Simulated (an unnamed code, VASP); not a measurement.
# GeSe: VASP beside the unnamed code, part 2 of 2

Aim: how closely do two programs agree when they are given the same cell, functional and k mesh? The cell is generated by rule, not measured, and may not be a known phase. Of the first pair: The cell is taken from a series of runs on this material, whose earlier steps may have relaxed, scaled, displaced or heated it; both programs get it as it stands.

VASP 6.6.1 and the unnamed code.

So far: Set-up; VASP: zone-centre phonons, PBEsol; the unnamed code: zone-centre phonons, PBEsol; Differences.

The structure was built from a prototype and need not be the compound's stable phase.

### 5. The unnamed code: relaxation of cell and atoms, PBEsol

Level of this step: the unnamed code beside VASP: Kohn-Sham DFT, plane waves, PBEsol (unnamed code).

The relaxed volume is the usual yardstick between codes: in a stiff, nearly cubic crystal its relative difference is about their pressure difference at one cell divided by the bulk modulus. This pair takes another cell of the material, with 4 atoms against 2 for the pair before.

The two relaxations start from unlike cells of this crystal, so only their ends are compared.

input.yaml reads:

```yaml
crystal:
  lattice:
    - [0.0, -3.1158622116, -3.1158622116]
    - [0.0, 3.1158622116, -3.1158622116]
    - [6.2317244232, 0.0, 0.0]
  atoms:
    - { symbol: Ge, position: [0.4936758786, 0.4936758786, 0.5] }
    - { symbol: Ge, position: [0.0063241214, 0.0063241214, 0.0] }
    - { symbol: Se, position: [-0.0513501526, 0.5513501526, 0.75] }
    - { symbol: Se, position: [0.5513501526, -0.0513501526, 0.25] }
kpoints:
  mp_grid: { grid: [8, 8, 6] }
hamiltonian:
  xc: pbesol
scf:
  occupations: { method: methfessel_paxton, width: 0.15 }
output:
  forces: true
  stress: true
  eigenvalues: true
  write_density: true
  write_potential: true
  elf: true
  volumetric_format: npy
relax:
  adjacent_minimum: "off"
  f_tol: 0.002
  max_steps: 120
  cell: { stress_tol: 0.03 }
```

On the command line:

```bash
$ dft run input.yaml --threads 4 --pin off --max-ram 7168MiB --backend cpu --events-out ev --progress --plain --runs-dir out
```

Numbers of over 12 decimals in the logs are rounded to 6 here.

The program printed:

```text
[...]
Crystal: 4 atoms, lattice volume = 121.003 Å³
Basis set: ecut = 420 eV, 2405 PW (Γ), exchange–correlation on 60×60×90 points (8 copies of the dense FFT grid, shifted against one another)
Bands: 36, of which v1, the nominal top of the filled ones, is band 30 counted from 1 (29 counted from 0)
Symmetry: 4 space group operations
[...]
k-points: 84 of 384 (time reversal used)
[...]
cell:  # Å, volume = 88.0201 Å³
    - [0.0, -3.335263, -1.925396]
    - [0.0, 3.335263, -1.925396]
    - [6.853328, 0.0, 0.0]
  atoms:
    - { symbol: Ge, position: [0.249985, 0.249985, 0.5] }
    - { symbol: Ge, position: [0.250015, 0.250015, 0.0] }
    - { symbol: Se, position: [-0.083317, 0.583317, 0.750000] }
    - { symbol: Se, position: [0.583317, -0.083317, 0.25] }
[key lines of the parts left out:]
SCF converged after 4 iterations
Free energy (F): -19356.070054 eV
Fermi energy:    9.708804 eV
P = ⅓ Tr σ = 0.0108 GPa (0.108 kbar)
```

The job ended after 5.7 min (4 threads of Arm Neoverse N1, shared host; peak memory 0.75 GiB).

### 6. VASP: relaxation of cell and atoms, PBEsol

Its own start cell and the same functional, mesh and smearing now go to VASP, with its own data sets.

INCAR reads:

```
SYSTEM = GeSe
PREC = Accurate
ENCUT = 500
EDIFF = 1E-07
NELM = 120
ISMEAR = 1
SIGMA = 0.15
LREAL = .FALSE.
ALGO = Normal
GGA = PS
NBANDS = 26
LORBIT = 11
LWAVE = .FALSE.
LCHARG = .FALSE.
ISIF = 3
IBRION = 2
NSW = 80
EDIFFG = -0.005
LASPH = .TRUE.
GGA_COMPAT = .FALSE.
NELMIN = 4
KPAR = 2
```

POSCAR reads:

```
GeSe
1.0
    0.0000000000     -3.3323430276     -1.9295416884
    0.0000000000      3.3323430276     -1.9295416884
    6.8481141686      0.0000000000      0.0000000000
Ge Se
2 2
Direct
    0.2503206688      0.2503206688      0.5000000000
    0.2496793312      0.2496793312      0.0000000000
    0.9162858913      0.5837141087      0.7500000000
    0.5837141087      0.9162858913      0.2500000000
```

KPOINTS reads:

```
Automatic mesh
0
Gamma
8 8 6
0 0 0
```

PAW data sets: Ge_d and Se (PBE family, release 64).

On the command line:

```bash
$ mpirun -np 2 vasp_std
```

The program printed:

```text
[banner, memory and clock lines left out]
running    2 mpi-ranks, on    1 nodes
[...]
[... a notice as in an earlier step ...]

 LDA part: xc-table for (Slater+PW92), standard interpolation
 POSCAR, INCAR and KPOINTS ok, starting setup
[...]
entering main loop
       N       E                     dE             d eps       ncg     rms          rms(c)
DAV:   1     0.320850535068E+03    0.32085E+03   -0.19189E+04  5036   0.326E+03
DAV:   2     0.353685774227E+02   -0.28548E+03   -0.27872E+03  4488   0.672E+02
DAV:   3    -0.159661923291E+02   -0.51335E+02   -0.50253E+02  5338   0.171E+02
DAV:   4    -0.183591664368E+02   -0.23930E+01   -0.23805E+01  5122   0.398E+01
[...]
DAV:  12    -0.182319299801E+02    0.37933E-06   -0.19833E-06  4790   0.119E-02    0.229E-03
DAV:  13    -0.182319297777E+02    0.20239E-06   -0.15614E-07  2904   0.311E-03    0.111E-03
DAV:  14    -0.182319297125E+02    0.65193E-07   -0.64395E-08  2436   0.278E-03
   1 F= -.18231930E+02 E0= -.18231346E+02  d E =-.182319E+02
[... from here on, the cycles between the ionic steps are left out ...]
   2 F= -.18231961E+02 E0= -.18231379E+02  d E =-.317284E-04
   3 F= -.18231962E+02 E0= -.18231381E+02  d E =-.327586E-04
   4 F= -.18231976E+02 E0= -.18231389E+02  d E =-.134293E-04
   5 F= -.18231976E+02 E0= -.18231389E+02  d E =-.137535E-04
   6 F= -.18231977E+02 E0= -.18231389E+02  d E =-.142315E-04
   7 F= -.18231981E+02 E0= -.18231393E+02  d E =-.400328E-05
   8 F= -.18231983E+02 E0= -.18231394E+02  d E =-.642532E-05
[...]
reached required accuracy - stopping structural energy minimisation
```

Hardware: 2 MPI ranks of Intel Xeon Platinum 8259CL at 2.50GHz (Skylake/Cascade Lake), shared host.

From OUTCAR (step 6):

```text
  Total       -0.0145554     -0.0114947     -0.0015230      0.0000000      0.0000000      0.0000000
  in kB       -0.2646171     -0.2089722     -0.0276872      0.0000000      0.0000000      0.0000000
  external PRESSURE =      -0.1670922 kB  Pullay stress =       0.0000000 kB

 POSITION                                       TOTAL-FORCE (eV/Angst)
 -----------------------------------------------------------------------------------
      3.42779      0.00000     -0.96426         0.000000      0.000000      0.000802
      6.85558      0.00000     -0.96251         0.000000      0.000000     -0.000802
      5.14169     -1.11046     -2.89016         0.000000     -0.004835      0.000000
      1.71390      1.11046     -2.89016        -0.000000      0.004835      0.000000
 -----------------------------------------------------------------------------------
    total drift:                               -0.000000     -0.000000     -0.000000

  FREE ENERGIE OF THE ION-ELECTRON SYSTEM (eV)
  ---------------------------------------------------
  free  energy   TOTEN  =       -18.2319831279 eV

  energy  without entropy=      -18.2302170975  energy(sigma->0) =      -18.23139445

 reached required accuracy - stopping structural energy minimisation

[... 3 further parts left out ...]
[key lines of the parts left out:]
E-fermi :   5.2359
```

The run keeps the 4 symmetry operations of its start, so it cannot find a distortion of lower symmetry.

### 7. Side by side

What differs besides the data sets and the points named for the pairs above, as far as they apply: the data sets hold 60 valence electrons in the unnamed code (on its default PAW (the set named soft_2) files) and 40 in VASP; the unnamed code adds a Pulay correction to the stress that steers its cell, VASP none. Total energies have different zeros and are not compared.

The two programs side by side:

| quantity | unnamed code | VASP | difference |
| --- | --- | --- | --- |
| volume (Å³) | 88.02 | 88.13 | -0.12 % |
| edge a after relaxation, in the typed setting (Å) | 3.851 | 3.852 | -0.03 % |
| edge c after relaxation, in the typed setting (Å) | 6.853 | 6.856 | -0.03 % |

### 8. What came out

```yaml
r_m_s_difference_of_the_optical_zone_centre_modes_each_program_s_sorted_by_frequency_zone_centre_phonons_pbesol: 0.14 cm⁻¹
difference_in_volume_relaxation_of_cell_and_atoms_pbesol: -0.12 %
```

In words: The difference in volume is -0.12 % (relaxation of cell and atoms, PBEsol), within the 1.2 % picked in this series as the mark of a large difference, as far as the stopping tolerances let one tell. The data sets hold unlike numbers of valence electrons (30 in the unnamed code and 20 in VASP and 60 in the unnamed code and 40 in VASP), so part of the differences may come from the potentials. Such differences can come from data sets, numerical settings and the points named under the comparisons, not from the functional's error against experiment.

[Lines on the potential files, build, host, timing and source positions are cut from VASP's logs without a mark.]

[Logs are printed without paths, hosts, clocks, repeated set-up lines and the standing remarks that a program may print on its own settings, such as how far it seeks lower states.]

[Hosts, paths, dates, database ids (printed as entryN), source tags and the programs' standing remarks are cut or masked in the printed files.]

[VASP runs that did not converge can be left out without a line of their own.]
